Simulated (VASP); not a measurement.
# KH2BrO (Pmma) in VASP: single point with PBE

Aim: the single point of KH2BrO with PBE.

Everything below comes from runs of VASP 6.6.1. Logs are shortened: lines on timing, memory, paths and dates and some standing lists are left out, and cuts for length are marked.

## (1) The cell of the first run

Symmetry: Pmma, No. 51, orthorhombic system. The conventional cell has a = 8.266 Å, b = 4.651 Å, c = 5.629 Å, α = 90.00°, β = 90.00°, γ = 90.00°. K (site symmetry 2/m) has 2 O at 2.80 Å and 8 H at 3.34 to 3.82 Å and 4 Br at 3.38 Å within 3.9 Å. Within 1.3 Å of H (site symmetry m) lie 1 O at 0.99 Å. Within 3.1 Å of Br (site symmetry mm2) lie 2 H at 2.38 Å. O (site symmetry mm2) has 2 H at 0.99 Å within 1.3 Å.

## (2) Single point, PBE

File INCAR:

```
  PREC = Accurate
  ENCUT = 520
  EDIFF = 1E-6
  ISMEAR = 0
  SIGMA = 0.01
  LREAL = F
  LASPH = T
  NELM = 100
  ALGO = Normal
  ISIF = 2
  LWAVE = F
  LCHARG = F
  GGA = PE
  NBANDS = 35
```

File KPOINTS:

```
Automatic mesh
0
Gamma
  4 6 4
```

File POSCAR:

```
KH2BrO
1.0
    8.2664326660      0.0000000000      0.0000000000
    0.0000000000      4.6511070090      0.0000000000
    0.0000000000      0.0000000000      5.6293285740
K H Br O
2 4 2 2
Direct
    0.5000000000      0.5000000000      0.0000000000
    0.0000000000      0.5000000000      0.0000000000
    0.7500000000      0.6655002125      0.4450958748
    0.7500000000      0.3344997875      0.4450958748
    0.2500000000      0.6655002125      0.5549041252
    0.2500000000      0.3344997875      0.5549041252
    0.7500000000      0.0000000000      0.7647989035
    0.2500000000      0.0000000000      0.2352010965
    0.7500000000      0.5000000000      0.3356910281
    0.2500000000      0.5000000000      0.6643089719
```

Potentials or basis: VASP PAW PBE potentials, release 64 (K_sv, H, Br, O).

Started as:

```bash
> cat potpaw_PBE.64/K_sv/POTCAR potpaw_PBE.64/H/POTCAR potpaw_PBE.64/Br/POTCAR potpaw_PBE.64/O/POTCAR > POTCAR
> mpirun -np 1 vasp_std > vasp.out
```

OUTCAR:

```text
PREC = Accurate
   ENCUT = 520
   EDIFF = 1E-6
   ISMEAR = 0
   LREAL = F
   LASPH = T
   NELM = 100
   ISIF = 2
   GGA = PE

 ion  position               nearest neighbor table
   1  0.500  0.500  0.000-   9 2.80  10 2.80
   2  0.000  0.500  0.000-   9 2.80  10 2.80
   3  0.750  0.666  0.445-   9 0.99
   4  0.750  0.334  0.445-   9 0.99
   5  0.250  0.666  0.555-  10 0.99
   6  0.250  0.334  0.555-  10 0.99
   7  0.750  0.000  0.765-
   8  0.250  0.000  0.235-
   9  0.750  0.500  0.336-   3 0.99   4 0.99   1 2.80   2 2.80
  10  0.250  0.500  0.664-   5 0.99   6 0.99   1 2.80   2 2.80

  LATTYP: Found a simple orthorhombic cell.
 ALAT       =     4.6511070090
 B/A-ratio  =     1.2103201589
 C/A-ratio  =     1.7773043385

  Lattice vectors:

 A1 = (   0.0000000000,   4.6511070090,   0.0000000000)
 A2 = (   0.0000000000,   0.0000000000,   5.6293285740)
 A3 = (   8.2664326660,   0.0000000000,   0.0000000000)

Analysis of symmetry for initial positions (statically):
=====================================================================
 Subroutine PRICEL returns:
 Original cell was already a primitive cell.

 Routine SETGRP: Setting up the symmetry group for a
 simple orthorhombic supercell.

 Subroutine GETGRP returns: Found  8 space group operations
 (whereof  4 operations were pure point group operations)
 out of a pool of  8 trial point group operations.

The static configuration has the point symmetry C_2h.
 The point group associated with its full space group is D_2h.

Analysis of symmetry for dynamics (positions and initial velocities):
=====================================================================
 Subroutine PRICEL returns:
 Original cell was already a primitive cell.

 Routine SETGRP: Setting up the symmetry group for a
 simple orthorhombic supercell.

 Subroutine GETGRP returns: Found  8 space group operations
 (whereof  4 operations were pure point group operations)
 out of a pool of  8 trial point group operations.

The dynamic configuration has the point symmetry C_2h.
 The point group associated with its full space group is D_2h.

 Subroutine INISYM returns: Found  8 space group operations
 (whereof  4 operations are pure point group operations),
 and found     1 'primitive' translations

----------------------------------------------------------------------------------------

                                     Primitive cell

  volume of cell :     216.4368

  direct lattice vectors                    reciprocal lattice vectors
     8.266432666  0.000000000  0.000000000     0.120971166  0.000000000  0.000000000
     0.000000000  4.651107009  0.000000000     0.000000000  0.215002579  0.000000000
     0.000000000  0.000000000  5.629328574     0.000000000  0.000000000  0.177641079

  length of vectors
     8.266432666  4.651107009  5.629328574     0.120971166  0.215002579  0.177641079

  position of ions in fractional coordinates (direct lattice)
     0.500000000  0.500000000  0.000000000
     0.000000000  0.500000000  0.000000000
     0.750000000  0.665500212  0.445095875
     0.750000000  0.334499788  0.445095875
     0.250000000  0.665500212  0.554904125
     0.250000000  0.334499788  0.554904125
     0.750000000  0.000000000  0.764798904
     0.250000000  0.000000000  0.235201096
     0.750000000  0.500000000  0.335691028
     0.250000000  0.500000000  0.664308972

  ion indices of the primitive-cell ions
   primitive index   ion index
                 1           1
                 2           2
                 3           3
                 4           4
                 5           5
                 6           6
                 7           7
                 8           8
                 9           9
                10          10

----------------------------------------------------------------------------------------

 KPOINTS: Automatic mesh

Automatic generation of k-mesh.
 Grid dimensions read from file:
 generate k-points for:    4    6    4

 Generating k-lattice:

  Cartesian coordinates                     Fractional coordinates (reciprocal lattice)
     0.030242792  0.000000000  0.000000000     0.250000000  0.000000000  0.000000000
     0.000000000  0.035833763  0.000000000     0.000000000  0.166666667  0.000000000
     0.000000000  0.000000000  0.044410270     0.000000000  0.000000000  0.250000000

  Length of vectors
     0.030242792  0.035833763  0.044410270

  Shift w.r.t. Gamma in fractional coordinates (k-lattice)
     0.000000000  0.000000000  0.000000000

 Subroutine IBZKPT returns following result:
 ===========================================

 Found     36 irreducible k-points:

 Following reciprocal coordinates:
            Coordinates               Weight
  0.000000  0.000000  0.000000      1.000000
  0.250000  0.000000  0.000000      2.000000
  0.500000  0.000000  0.000000      1.000000
  0.000000  0.166667  0.000000      2.000000
  0.250000  0.166667  0.000000      4.000000
  0.500000  0.166667  0.000000      2.000000
[... 16 lines left out ...]
  0.250000  0.500000  0.250000      4.000000
  0.500000  0.500000  0.250000      2.000000
 [... further k-points ...]
   k-points           NKPTS =     36   k-points in BZ     NKDIM =     36   number of bands    NBANDS=     35
   number of dos      NEDOS =    301   number of ions     NIONS =     10
   total plane-waves  NPLWV =  96768
   dimension x,y,z NGX =    64 NGY =   36 NGZ =   42
   dimension x,y,z NGXF=   128 NGYF=   72 NGZF=   84
   ions per type =               2   4   2   2
   NGX,Y,Z   is equivalent  to a cutoff of  12.87, 12.87, 12.40 a.u.
   NGXF,Y,Z  is equivalent  to a cutoff of  25.74, 25.74, 24.81 a.u.
 SYSTEM =  unknown system
   PREC   = accura    normal or accurate (medium, high low for compatibility)
   ISTART =      0    job   : 0-new  1-cont  2-samecut
   ICHARG =      2    charge: 1-file 2-atom 10-const
   ISPIN  =      1    spin polarized calculation?
   LNONCOLLINEAR =      F non collinear calculations
   LSORBIT =      F    spin-orbit coupling
   LASPH  =      T    aspherical Exc in radial PAW
   ENCUT  =  520.0 eV  38.22 Ry    6.18 a.u.  15.37  8.65 10.47*2*pi/ulx,y,z
   NELM   =    100;   NELMIN=  2; NELMDL= -5     # of ELM steps
   EDIFF  = 0.1E-05   stopping-criterion for ELM
   LREAL  =      F    real-space projection
   EDIFFG = 0.1E-04   stopping-criterion for IOM
   NSW    =      0    number of steps for IOM
   IBRION =     -1    ionic relax: 0-MD 1-quasi-New 2-CG
   NFREE  =      0    steps in history (QN), initial steepest desc. (CG)
   ISIF   =      2    stress and relaxation
   ISYM   =      2    0-nonsym 1-usesym 2-fastsym
   POTIM  = 0.5000    time-step for ionic-motion
   TEBEG  =    0.0;   TEEND  =   0.0 temperature during run
   PSTRESS=    0.0 pullay stress
   NELECT =      48.0000    total number of electrons
   NUPDOWN=      -1.0000    fix difference up-down
   EMIN   =  10.00;   EMAX   =-10.00  energy-range for DOS
   EFERMI =   0.00;   METHOD = LEGACY
   ISMEAR =     0;   SIGMA  =   0.01  broadening in eV -4-tet -1-fermi 0-gaus
   EFERMI_NEDOS =   21; number of points for ismear=-14 and -15
   IALGO  =     38    algorithm
   IMIX   =      4    mixing-type and parameters
     AMIX     =   0.40;   BMIX     =  1.00
     AMIX_MAG =   1.60;   BMIX_MAG =  1.00
  volume/ion in A,a.u.               =      21.64       146.06
  Fermi-wavevector in a.u.,A,eV,Ry     =   0.990934  1.872594 13.360253  0.981951
  Thomas-Fermi vector in A             =   2.122640
   LORBIT       =      0    0 simple, 1 ext, 2 COOP (PROOUT), +10 PAW based schemes
   GGA     = PE    functional components
   LHFCALC =     F    Hartree Fock is set to
   AEXX    =    0.0000 exact exchange contribution
   IVDW    =     0    specifies the selected vdW correction
   LEPSILON=     F    determine dielectric tensor
   LRPA    =     F    only Hartree local field effects (RPA)
 non-spin polarized calculation
 Gauss-broadening in eV      SIGMA  =   0.01
  energy-cutoff  :      520.00
  volume of cell :      216.44
 maximum number of plane-waves:      5855
 NGX is ok and might be reduce to    64
   NGX = 31   NGY = 17   NGZ = 21

 number of electron      48.0000016 magnetization

 Free energy of the ion-electron system (eV)
  ---------------------------------------------------
  ext. energy  EPLUGINS =         0.00000000
  ---------------------------------------------------
  free energy    TOTEN  =       -41.91572449 eV

  energy without entropy =      -41.91572449  energy(sigma->0) =      -41.91572449

 E-fermi :  -2.3771     XC(G=0):  -6.9317

 val. band max:       -2.4532116711   @ k =   0.0000   0.0000   0.0000
 cond. band min:       1.8985997423   @ k =   0.0000   0.0000   0.0000
 fundamental gap:      4.3518114135
 Fermi energy:        -2.3771465220

 k-point     1 :       0.0000    0.0000    0.0000
  band No.  band energies     occupation
      1     -30.1448      2.00000
      2     -30.1361      2.00000
      3     -21.4015      2.00000
      4     -21.3952      2.00000
      5     -14.7013      2.00000
      6     -14.5859      2.00000
[... 27 lines left out ...]
     34       6.7990      0.00000
     35       7.0620      0.00000

 k-point     2 :       0.2500    0.0000    0.0000
  band No.  band energies     occupation
      1     -30.1436      2.00000
      2     -30.1374      2.00000
      3     -21.4006      2.00000
      4     -21.3961      2.00000
      5     -14.6853      2.00000
      6     -14.6038      2.00000
[... 27 lines left out ...]
     34       6.6715      0.00000
     35       7.0467      0.00000
[... 796 lines left out ...]
     34       7.0982      0.00000
     35       7.2593      0.00000

 k-point    24 :       0.5000    0.5000    0.2500
  band No.  band energies     occupation
      1     -30.1387      2.00000
      2     -30.1387      2.00000
      3     -21.3880      2.00000
      4     -21.3880      2.00000
      5     -14.6424      2.00000
      6     -14.6424      2.00000
[... 27 lines left out ...]
     34       7.0514      0.00000
     35       7.4146      0.00000

 [... further k-points ...]

------------------------ aborting loop because EDIFF is reached ----------------------------------------

  FORCE on cell =-STRESS in cart. coord.  units (eV):
  Direction    XX          YY          ZZ          XY          YZ          ZX
  --------------------------------------------------------------------------------------
  -------------------------------------------------------------------------------------
  Total       -0.0586481      0.2072012     -0.0158127      0.0000000      0.0000000      0.0000000
  in kB       -0.4341438      1.5338110     -0.1170542      0.0000000      0.0000000      0.0000000
  external PRESSURE =       0.3275377 kB  Pullay stress =       0.0000000 kB

 VOLUME and BASIS-vectors are now :
 -----------------------------------------------------------------------------
  energy-cutoff  :      520.00
  volume of cell :      216.44
      direct lattice vectors                 reciprocal lattice vectors
     8.266432666  0.000000000  0.000000000     0.120971166  0.000000000  0.000000000
     0.000000000  4.651107009  0.000000000     0.000000000  0.215002579  0.000000000
     0.000000000  0.000000000  5.629328574     0.000000000  0.000000000  0.177641079

 POSITION                                       TOTAL-FORCE (eV/Angst)
 -----------------------------------------------------------------------------------
      4.13322      2.32555      0.00000        -0.000000      0.000000      0.000000
      0.00000      2.32555      0.00000        -0.000000      0.000000      0.000000
      6.19982      3.09531      2.50559        -0.000000      0.099338      0.034764
      6.19982      1.55579      2.50559        -0.000000     -0.099338      0.034764
      2.06661      3.09531      3.12374         0.000000      0.099338     -0.034764
      2.06661      1.55579      3.12374        -0.000000     -0.099338     -0.034764
      6.19982      0.00000      4.30530        -0.000000      0.000000     -0.007405
      2.06661      0.00000      1.32402        -0.000000      0.000000      0.007405
      6.19982      2.32555      1.88972        -0.000000      0.000000     -0.061389
      2.06661      2.32555      3.73961        -0.000000     -0.000000      0.061389
 -----------------------------------------------------------------------------------
    total drift:                                0.000000      0.000000      0.000000

  FREE ENERGIE OF THE ION-ELECTRON SYSTEM (eV)
  ---------------------------------------------------
  free  energy   TOTEN  =       -41.9157244871 eV

  energy  without entropy=      -41.9157244871  energy(sigma->0) =      -41.91572449
```

Wall time 7 min (1 thread of Intel Xeon Platinum 8259CL at 2.50GHz (Skylake/Cascade Lake), shared host); peak memory 0.44 GiB.

What came out:

| Property | Result |
| --- | --- |
| Free energy | -41.9157 eV |
| Pressure | 0.0 GPa |
| Largest force | 0.105 eV/Å |
| Band gap on the k mesh | 4.35 eV |

Forces on the atoms (eV/Å):
```
K    0.000  0.000  0.000
K    0.000  0.000  0.000
H    0.000  0.099  0.035
H    0.000 -0.099  0.035
H    0.000  0.099 -0.035
H    0.000 -0.099 -0.035
Br   0.000  0.000 -0.007
Br   0.000  0.000  0.007
O    0.000  0.000 -0.061
O    0.000  0.000  0.061
```

A k mesh can miss the band edges.
